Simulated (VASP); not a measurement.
# HfB2W with r2SCAN: from relaxation to properties, part 3 of 5

Wanted: the relaxed cell of HfB2W and its properties. The cell is invented: it takes the structure of COD entry 1511179, HfB (space group 225 there), with some of its atoms replaced by other elements, volume scaled by an estimate. It may not be a known or stable phase.

VASP 6.6.1, plane waves and PAW; the level of theory is named at each step.

So far. Step 3 (Relaxing cell and atoms (r2SCAN)): It ends with forces that vanish by symmetry and a pressure of -0.02 GPa. Step 4 (Single point with fields (r2SCAN)): In this run the pressure is -0.03 GPa, small enough to go on. The relaxed cell has a = 3.251, c = 4.573 Å (conventional setting).

## Step 5: Band structure (r2SCAN)

Level of this step: r2SCAN; plane waves and PAW (W, Hf_pv, B); invented cell (VASP).

The mesh alone shows little of the dispersion and can miss band extrema, so KPOINTS_OPT adds a path through the symmetry points after the self-consistent cycle.

File INCAR:

```
SYSTEM = HfB2W
PREC = Accurate
ENCUT = 420
EDIFF = 1E-06
NELM = 100
ISMEAR = -1
SIGMA = 0.05
LREAL = .FALSE.
ALGO = Normal
METAGGA = R2SCAN
LASPH = .TRUE.
NBANDS = 25
LORBIT = 11
LWAVE = .FALSE.
LCHARG = .FALSE.
KPAR = 2
```

File POSCAR:

```
HfB2W
1.0
    3.2514576010      0.0000000000      0.0000000000
    0.0000000000      3.2514576010      0.0000000000
    0.0000000000      0.0000000000      4.5725127342
W Hf B
1 1 2
Direct
    0.0000000000      0.0000000000      0.5000000000
    0.5000000000      0.5000000000      0.0000000000
    0.5000000000      0.5000000000      0.5000000000
    0.0000000000      0.0000000000      0.0000000000
```

File KPOINTS:

```
Automatic mesh
0
Gamma
8 8 6
0 0 0
```

File KPOINTS_OPT:

```
Line mode
16
Line-mode
Reciprocal
  0.00000000   0.00000000   0.00000000 GAMMA
  0.00000000   0.50000000   0.00000000 X

  0.00000000   0.50000000   0.00000000 X
  0.50000000   0.50000000   0.00000000 M

  0.50000000   0.50000000   0.00000000 M
  0.00000000   0.00000000   0.00000000 GAMMA

  0.00000000   0.00000000   0.00000000 GAMMA
  0.00000000   0.00000000   0.50000000 Z

  0.00000000   0.00000000   0.50000000 Z
  0.00000000   0.50000000   0.50000000 R

  0.00000000   0.50000000   0.50000000 R
  0.50000000   0.50000000   0.50000000 A

  0.50000000   0.50000000   0.50000000 A
  0.00000000   0.00000000   0.50000000 Z

  0.00000000   0.50000000   0.00000000 X
  0.00000000   0.50000000   0.50000000 R

  0.50000000   0.50000000   0.00000000 M
  0.50000000   0.50000000   0.50000000 A
```

The projector-augmented-wave data sets are W, Hf_pv and B (PBE family, release 64).

Run with:

```bash
mpirun -np 2 vasp_std
```

The log of the run:

```text
[... set-up lines as in an earlier step ...]
 entering main loop
       N       E                     dE             d eps       ncg     rms          rms(c)
DAV:   1    -0.267769811408E+02   -0.26777E+02   -0.10158E+04  3008   0.740E+02
DAV:   2    -0.117530465391E+03   -0.90753E+02   -0.86001E+02  3633   0.203E+02
DAV:   3    -0.120631316863E+03   -0.31009E+01   -0.30718E+01  3827   0.288E+01
DAV:   4    -0.120651941436E+03   -0.20625E-01   -0.20617E-01  3676   0.274E+00
DAV:   5    -0.120652120809E+03   -0.17937E-03   -0.17935E-03  3902   0.235E-01    0.828E+01
DAV:   6    -0.113312848671E+03    0.73393E+01   -0.16469E+01  3907   0.166E+01    0.287E+01
DAV:   7    -0.113507825150E+03   -0.19498E+00   -0.83274E+00  4218   0.114E+01    0.312E+01
DAV:   8    -0.113087309249E+03    0.42052E+00   -0.14094E+00  3835   0.477E+00    0.513E+00
DAV:   9    -0.113097905678E+03   -0.10596E-01   -0.89141E-02  3689   0.169E+00    0.789E-01
DAV:  10    -0.113097729914E+03    0.17576E-03   -0.60262E-03  3748   0.390E-01    0.593E-01
DAV:  11    -0.113097898038E+03   -0.16812E-03   -0.26306E-04  3729   0.862E-02    0.447E-01
DAV:  12    -0.113098053336E+03   -0.15530E-03   -0.75242E-04  4015   0.135E-01    0.152E-01
DAV:  13    -0.113098045700E+03    0.76362E-05   -0.97039E-05  3596   0.514E-02    0.480E-02
DAV:  14    -0.113098047016E+03   -0.13156E-05   -0.39145E-06  3742   0.107E-02    0.202E-02
DAV:  15    -0.113098046922E+03    0.93145E-07   -0.93714E-07  2407   0.521E-03
   1 F= -.11309805E+03 E0= -.11309544E+03  d E =-.522258E-02
 Start KPOINTS_OPT (optional k-point list driver)
k-point batch [1-60\144]
       N       E                     dE             ncg
DAV:   1    -0.622285943077E+03   -0.26167E+05     3000
DAV:   2    -0.608564976725E+04   -0.54634E+04     3697
DAV:   3    -0.627101718882E+04   -0.18537E+03     3817
DAV:   4    -0.627230005806E+04   -0.12829E+01     3656
DAV:   5    -0.627231143264E+04   -0.11375E-01     3732
DAV:   6    -0.627231154709E+04   -0.11446E-03     3558
DAV:   7    -0.627231154837E+04   -0.12815E-05     3272
DAV:   8    -0.627231154847E+04   -0.95662E-07     2580
[...]
k-point batch [121-144\144]
       N       E                     dE             ncg
DAV:   1     0.239118452717E+05   -0.20034E+05     1200
DAV:   2     0.216654789983E+05   -0.22464E+04     1467
DAV:   3     0.215934345395E+05   -0.72044E+02     1577
DAV:   4     0.215929895051E+05   -0.44503E+00     1444
DAV:   5     0.215929861152E+05   -0.33899E-02     1504
DAV:   6     0.215929860815E+05   -0.33718E-04     1507
DAV:   7     0.215929860812E+05   -0.31097E-06     1351
```

It took 5.1 min on 2 MPI ranks of AMD EPYC 7R43, shared host; peak memory 0.35 GiB; 8.9 min of CPU time.

OUTCAR, selected parts (step 5):

```text
   k-points           NKPTS =     60   k-points in BZ     NKDIM =     60   number of bands    NBANDS=     25

   NELECT =      22.0000    total number of electrons

 E-fermi :   6.5433

 k-point     1 :       0.0000    0.0000    0.0000
  band No.  band energies     occupation
    ...
      5      -2.2331      2.00000
      6       3.0177      2.00000
      7       3.7383      2.00000
      8       5.9908      1.99997
      9       5.9908      1.99997
     10       6.8338      0.00598
     11       6.9380      0.00075
     12       7.4387      0.00000
     13       7.4387      0.00000
     14       7.9264      0.00000
    ...

  Total       -0.0188612     -0.0188612      0.0082701     -0.0000000      0.0000000      0.0000000
  in kB       -0.6251287     -0.6251287      0.2741013     -0.0000000      0.0000000      0.0000000
  external PRESSURE =      -0.3253854 kB  Pullay stress =       0.0000000 kB

  FREE ENERGIE OF THE ION-ELECTRON SYSTEM (eV)
  ---------------------------------------------------
  free  energy   TOTEN  =      -113.0980469224 eV

  energy  without entropy=     -113.0928243448  energy(sigma->0) =     -113.09543563

[... 8 parts as in an earlier step ...]

[... 9 further parts left out ...]
```

Spin-orbit coupling is off here; with elements this heavy it splits and shifts levels by tenths of an eV or more.

Numbers from this step:

```yaml
bands: 25
pressure: -0.03254 GPa
```

Electronic bands along the path, in eV, zero at the Fermi level; # counts the bands kept:

```tsv
point	#5	#6	#7	#8	#9	#10	#11	#12
Γ	-0.55	-0.55	0.29	0.39	0.90	0.90	1.38	3.10
0.53 of the way	-2.73	-1.94	-1.89	-0.90	-0.02	0.73	2.70	4.14
X	-3.77	-3.47	-2.74	-2.02	0.57	2.35	4.01	4.93
0.53 of the way	-3.37	-3.03	-1.39	-0.88	0.55	2.07	2.57	4.42
M	-3.03	-3.03	0.81	1.14	1.14	1.33	2.18	2.81
0.53 of the way	-3.32	-2.56	-2.00	-0.40	-0.06	1.94	2.94	3.62
Γ	-0.55	-0.55	0.29	0.39	0.90	0.90	1.38	3.10
0.53 of the way	-1.48	-0.78	-0.78	-0.18	0.36	0.41	0.41	3.97
Z	-3.01	-0.91	-0.91	-0.69	0.05	0.05	0.43	4.28
0.47 of the way	-3.60	-2.79	-2.13	-1.91	0.62	1.87	2.68	3.77
R	-4.10	-3.98	-2.94	-2.71	2.29	2.55	3.42	5.41
0.47 of the way	-3.65	-3.51	-3.07	-2.03	2.50	2.53	2.66	4.36
A	-3.51	-3.42	-3.42	-2.58	2.82	3.12	3.12	3.76
0.47 of the way	-3.61	-3.58	-3.02	-2.09	2.04	2.23	3.04	4.42
Z	-3.01	-0.91	-0.91	-0.69	0.05	0.05	0.43	4.28
jump to X	-3.77	-3.47	-2.74	-2.02	0.57	2.35	4.01	4.93
0.47 of the way	-3.93	-3.19	-2.79	-2.52	1.50	2.30	3.60	4.60
R	-4.10	-3.98	-2.94	-2.71	2.29	2.55	3.42	5.41
jump to M	-3.03	-3.03	0.81	1.14	1.14	1.33	2.18	2.81
0.47 of the way	-3.18	-3.18	-1.73	-0.82	1.86	1.86	2.82	3.44
A	-3.51	-3.42	-3.42	-2.58	2.82	3.12	3.12	3.76
```

Of the projections kept (W, Hf, B), the largest for each band there; the rest of the weight can lie on other orbitals:

```tsv
point	#5	#6	#7	#8	#9	#10	#11	#12
Γ	W 0.82	W 0.82	W 0.96	Hf 0.75	B 0.62	B 0.62	W 0.64	B 0.85
X	W 0.73	W 0.66	Hf 0.44	Hf 0.58	W 1.00	W 0.95	Hf 1.00	B 0.44
M	B 0.38	B 0.38	B 0.63	B 0.59	B 0.59	B 0.58	W 0.87	W 1.00
Γ	W 0.82	W 0.82	W 0.96	Hf 0.75	B 0.62	B 0.62	W 0.64	B 0.85
Z	W 1.00	W 0.73	W 0.73	Hf 1.00	B 0.46	B 0.46	W 1.00	Hf 1.00
R	W 0.69	W 0.73	Hf 0.41	Hf 0.59	W 0.93	W 0.76	W 0.68	Hf 0.84
```

There is no gap at this level.

## Step 6: Total and projected DOS (r2SCAN)

A density of states needs more k-points than a total energy; ISMEAR = -5 takes tetrahedra, and LORBIT projects the states on the PAW spheres. The mesh is finer than in the run before.

Edit INCAR of step 5 so:

```diff
@@ -5,3 +5,3 @@
 NELM = 100
-ISMEAR = -1
+ISMEAR = -5
 SIGMA = 0.05
@@ -16 +16,2 @@
 KPAR = 2
+NEDOS = 2001
```

POSCAR is that of step 5.

File KPOINTS:

```
Automatic mesh
0
Gamma
12 12 9
0 0 0
```

Run with:

```bash
mpirun -np 2 vasp_std
```

The log of the run:

```text
[... set-up lines as in an earlier step ...]
 entering main loop
       N       E                     dE             d eps       ncg     rms          rms(c)
DAV:   1    -0.246717919828E+02   -0.24672E+02   -0.10026E+04  7000   0.738E+02
DAV:   2    -0.117460389527E+03   -0.92789E+02   -0.88349E+02  8408   0.206E+02
DAV:   3    -0.120629745458E+03   -0.31694E+01   -0.31403E+01  9033   0.293E+01
DAV:   4    -0.120651194999E+03   -0.21450E-01   -0.21443E-01  8549   0.281E+00
DAV:   5    -0.120651394926E+03   -0.19993E-03   -0.20002E-03  9226   0.248E-01    0.828E+01
DAV:   6    -0.113314027848E+03    0.73374E+01   -0.16574E+01  9249   0.167E+01    0.291E+01
DAV:   7    -0.113496763172E+03   -0.18274E+00   -0.87987E+00  9925   0.114E+01    0.307E+01
DAV:   8    -0.113080250921E+03    0.41651E+00   -0.15280E+00  9178   0.487E+00    0.503E+00
DAV:   9    -0.113091998890E+03   -0.11748E-01   -0.92456E-02  8479   0.171E+00    0.811E-01
DAV:  10    -0.113091751395E+03    0.24749E-03   -0.58039E-03  8955   0.382E-01    0.616E-01
DAV:  11    -0.113091966230E+03   -0.21483E-03   -0.30078E-04  8698   0.931E-02    0.468E-01
DAV:  12    -0.113092067372E+03   -0.10114E-03   -0.69848E-04  9477   0.127E-01    0.138E-01
DAV:  13    -0.113092048465E+03    0.18907E-04   -0.87551E-05  8496   0.489E-02    0.430E-02
DAV:  14    -0.113092048199E+03    0.26637E-06   -0.29309E-06  8629   0.949E-03
   1 F= -.11309205E+03 E0= -.11309205E+03  d E =0.000000E+00
 -----------------------------------------------------------------------------
|                                                                             |
|           W    W    AA    RRRRR   N    N  II  N    N   GGGG   !!!           |
|           W    W   A  A   R    R  NN   N  II  NN   N  G    G  !!!           |
|           W    W  A    A  R    R  N N  N  II  N N  N  G       !!!           |
|           W WW W  AAAAAA  RRRRR   N  N N  II  N  N N  G  GGG   !            |
|           WW  WW  A    A  R   R   N   NN  II  N   NN  G    G                |
|           W    W  A    A  R    R  N    N  II  N    N   GGGG   !!!           |
|                                                                             |
|     Tetrahedron method does not include variations of the Fermi             |
|     occupations, so forces and stress will be inaccurate. We suggest        |
|     using a different smearing scheme ISMEAR = 1 or 2 for metals in         |
|     relaxations.                                                            |
|                                                                             |
 -----------------------------------------------------------------------------
```

The job ended after 5.5 min (2 MPI ranks; peak memory 0.44 GiB; 9.9 min of CPU time).

Parts of OUTCAR (step 6):

```text
   k-points           NKPTS =    140   k-points in BZ     NKDIM =    140   number of bands    NBANDS=     25

   NELECT =      22.0000    total number of electrons

 E-fermi :   6.6041

 k-point     1 :       0.0000    0.0000    0.0000
  band No.  band energies     occupation
    ...
      6       3.0243      2.00000
      7       3.7389      2.00000
      8       5.9923      2.00000
      9       5.9923      2.00000
     10       6.8392      1.32299
     11       6.9337     -0.02472
     12       7.4442      0.00000
     13       7.4442      0.00000
     14       7.9231      0.00000
     15       9.6429      0.00000
    ...

  Total        0.0104448      0.0104448      0.0575294      0.0000000     -0.0000000      0.0000000
  in kB        0.3461766      0.3461766      1.9067311      0.0000000     -0.0000000      0.0000000
  external PRESSURE =       0.8663614 kB  Pullay stress =       0.0000000 kB

  FREE ENERGIE OF THE ION-ELECTRON SYSTEM (eV)
  ---------------------------------------------------
  free  energy   TOTEN  =      -113.0920481985 eV

  energy  without entropy=     -113.0920481985  energy(sigma->0) =     -113.09204820

[... 7 parts as in an earlier step ...]

[... 10 further parts left out ...]
```

With tetrahedra the forces and stress of a metal are not exact derivatives of the energy.

This step gave:

| Property | Result |
| --- | --- |
| SCF cycles | 14 |
| irreducible k-points | 140 |
| free energy (TOTEN) | -113.0920 eV |
| Fermi energy | 6.604 eV |
| pressure | 0.08664 GPa |
| DOS at the Fermi level | 0.7614 states/eV/cell |

The density of states has structure finer than the step of the table below, so its rows give means over 0.5 eV, whole bins alone (the curve runs from -12.0 to 4.44 eV). Peaks (eV: height): total -7.79: 1.97, -3.60: 7.18, 2.12: 2.84, 2.79: 3.13; W d -3.60: 2.55, 2.25: 1.67, 2.40: 1.42, 2.79: 1.84; B p -3.57: 1.25, -2.37: 0.668, 2.85: 0.352, 3.73: 0.333; Hf d -3.60: 0.568, -2.11: 0.767, 2.40: 0.364, 2.79: 0.364; Hf p -7.46: 0.123, -3.49: 0.422, 1.33: 0.0984, 2.85: 0.0979.

States under -12.0 eV and over 4.4 eV are left out. The density of states by energy, zero at the Fermi level; means over each step; values in states/eV/cell:

```tsv
energy (eV)	total	W d	B p	Hf d	Hf p	W p	B s
-11.5	0.137	3.9e-4	8.6e-4	2.1e-4	0.00162	0.00145	0.0381
-11.0	0.229	0.00143	0.00266	7.5e-4	0.00537	0.00466	0.0635
-10.5	0.326	0.00418	0.00543	0.00179	0.0117	0.00943	0.0907
-10.0	0.427	0.00898	0.00917	0.00392	0.0194	0.0159	0.119
-9.5	0.500	0.0171	0.0128	0.00861	0.0240	0.0244	0.142
-9.0	0.962	0.111	0.0190	0.0371	0.0346	0.0483	0.302
-8.5	1.40	0.206	0.0260	0.0931	0.0511	0.0644	0.464
-8.0	1.72	0.289	0.0342	0.133	0.0954	0.0650	0.584
-7.5	1.65	0.230	0.0380	0.150	0.114	0.0772	0.573
-7.0	0.633	0.0623	0.0277	0.0529	0.0469	0.0403	0.196
-6.5	0.148	0.0230	0.0149	0.00890	0.00870	0.0102	0.0288
-6.0	0.604	0.118	0.0815	0.0441	0.0235	0.0310	0.0737
-5.5	1.20	0.295	0.194	0.0881	0.0350	0.0505	0.0839
-5.0	1.47	0.390	0.254	0.116	0.0542	0.0612	0.0732
-4.5	1.75	0.523	0.321	0.134	0.0882	0.0723	0.0627
-4.0	2.03	0.769	0.371	0.140	0.106	0.0981	0.0399
-3.5	5.27	2.01	0.894	0.370	0.296	0.427	0.0436
-3.0	2.91	1.04	0.498	0.371	0.175	0.140	0.0280
-2.5	2.70	0.699	0.569	0.632	0.0941	0.0668	0.0201
-2.0	2.46	0.512	0.576	0.668	0.0942	0.0412	0.0135
-1.5	1.62	0.410	0.365	0.382	0.0768	0.0277	0.00835
-1.0	1.14	0.358	0.236	0.224	0.0581	0.0248	0.00476
-0.5	0.535	0.161	0.114	0.0951	0.0339	0.0172	0.00202
0.0	0.747	0.233	0.128	0.157	0.0415	0.0239	0.00257
0.5	1.47	0.564	0.236	0.226	0.0705	0.0586	0.0119
1.0	1.58	0.630	0.247	0.238	0.0831	0.0473	0.0172
1.5	1.80	0.806	0.242	0.274	0.0838	0.0336	0.0183
2.0	2.53	1.40	0.256	0.341	0.0712	0.0295	0.0188
2.5	2.17	1.26	0.224	0.288	0.0602	0.0277	0.0164
3.0	1.84	0.947	0.247	0.260	0.0582	0.0280	0.0194
3.5	1.30	0.423	0.262	0.242	0.0533	0.0300	0.0286
4.0	1.54	0.465	0.218	0.383	0.0525	0.0326	0.0433
```

The finer mesh and the other smearing move the Fermi level by +0.06 eV from the 8×8×6 run, one measure of the sampling error in the zero of the bands above. Of the states within 0.3 eV of the Fermi level, the largest shares in the PAW spheres are W d 32 %, Hf d 21 % and B p 17 %. The rest lies in smaller channels or between the spheres.

(Continued in part 4 of 5.)

[Lines on the potential files, build, host, timing and source positions are cut from VASP's logs without a mark.]

[Logs are printed without paths, hosts, clocks, repeated set-up lines and the standing remarks that a program may print on its own settings, such as how far it seeks lower states.]

[Hosts, paths, dates, database ids (printed as entryN), source tags and the programs' standing remarks are cut or masked in the printed files.]

[A measured line is paired with the nearest computed mode of its activity, which favours agreement.]

[In band tables of VASP the shares of atoms and orbitals are scaled to a sum of 1 inside the atoms' spheres.]
